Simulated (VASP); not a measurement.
A hop in Mo (bcc): Cu adatom between hollow sites of the close-packed face, in a supercell of 28 atoms. Nudged elastic band with 3 images between relaxed ends, without a climbing image, so the highest image may miss the saddle; the band was relaxed only to forces of 0.05 eV/Å. The numbers are results of PBE GGA, VASP's PBE PAW potentials (set 64) (plane waves; VASP 6.6.1), not measurements. Settings: PREC = Normal, LREAL = Auto, ISYM = 0, 400 eV cut-off, 2×2×1 Monkhorst-Pack mesh, first-order Methfessel-Paxton smearing of 0.10 eV, potentials Mo Cu.

The cell holds a wide vacuum, so values per volume refer to the whole cell.

First end (POSCAR):

```
CuMo27
1.0
     9.454250    0.000000    0.000000
     4.727125    6.685165    0.000000
     0.000000    0.000000   20.691462
Mo Cu
27 1
Direct
     0.000129    0.999467    0.450074
     0.333887    0.999644    0.450031
     0.665459    0.002750    0.450088
     0.999073    0.335646    0.450997
     0.333353    0.335132    0.450456
     0.665147    0.335170    0.450504
     0.998029    0.671803    0.450391
     0.332541    0.668532    0.450316
     0.663832    0.671853    0.450402
     0.832977    0.335561    0.552206
     0.164901    0.335549    0.552115
     0.499064    0.335602    0.553969
     0.831294    0.670654    0.553699
     0.165020    0.669734    0.553698
     0.498556    0.669844    0.553727
     0.832572    0.001678    0.553749
     0.166085    0.001174    0.553531
     0.499075    0.001776    0.553721
     0.999409    0.002374    0.657559
     0.331045    0.002371    0.657542
     0.664930    0.003190    0.658875
     0.998794    0.335790    0.656468
     0.325449    0.334749    0.656908
     0.672938    0.334556    0.656926
     0.997753    0.669730    0.657407
     0.331498    0.669807    0.658653
     0.665330    0.669894    0.657393
     0.490196    0.352635    0.749771
```

Last end:

```
CuMo27
1.0
     9.454250    0.000000    0.000000
     4.727125    6.685165    0.000000
     0.000000    0.000000   20.691462
Mo Cu
27 1
Direct
    -0.001929    1.004881    0.450361
     0.332614    1.001443    0.450202
     0.663735    0.004809    0.450358
     1.000056    0.332907    0.450115
     0.333952    0.332787    0.450103
     0.665461    0.335982    0.450155
     0.999025    0.668748    0.450991
     0.333197    0.668435    0.450439
     0.665163    0.668348    0.450397
     0.832600    0.335012    0.553714
     0.166201    0.334441    0.553455
     0.499298    0.334940    0.553705
     0.833209    0.668616    0.552209
     0.164926    0.668628    0.552221
     0.498899    0.668815    0.553901
     0.831534    0.003625    0.553838
     0.164989    0.002856    0.553715
     0.498664    0.002924    0.553709
     0.997988    0.002620    0.657405
     0.331616    0.003074    0.658582
     0.665686    0.002721    0.657441
     0.999533    0.335727    0.657513
     0.331501    0.335729    0.657491
     0.665352    0.336189    0.658886
     0.998918    0.668577    0.656537
     0.326022    0.667484    0.656929
     0.672844    0.667757    0.656921
     0.487281    0.691926    0.749884
```

Problem. Predict the energy profile and the barrier.

Solution. 
```
image  path length (Å)  E − E(first end) (eV)
-----  ---------------  ---------------------
0                 0.00                  0.000
1                 0.74                  0.114
2                 1.48                  0.250
3                 2.23                  0.046
4                 2.98                  0.001
```
The highest image is number 2 (counting the first end as 0), 1.48 Å along the path. The barrier is 0.25 eV forward and 0.25 eV back; the ends differ by 0.00 eV. The two hollow sites are equivalent by symmetry, so the ends have nearly equal energies. In both relaxed ends, though, Cu sits slightly off the centre of the hollow, towards the same side. Image 1 is therefore farther from the centre of its nearest hollow than image 3, and the profile needn't be symmetric about the middle (0.114 against 0.046 eV). With three images, a loosely relaxed band and a thin slab, the barrier is approximate.

The cell is a thin slab with vacuum, built from Mo (bcc): Cu adatom between hollow sites of the close-packed face.
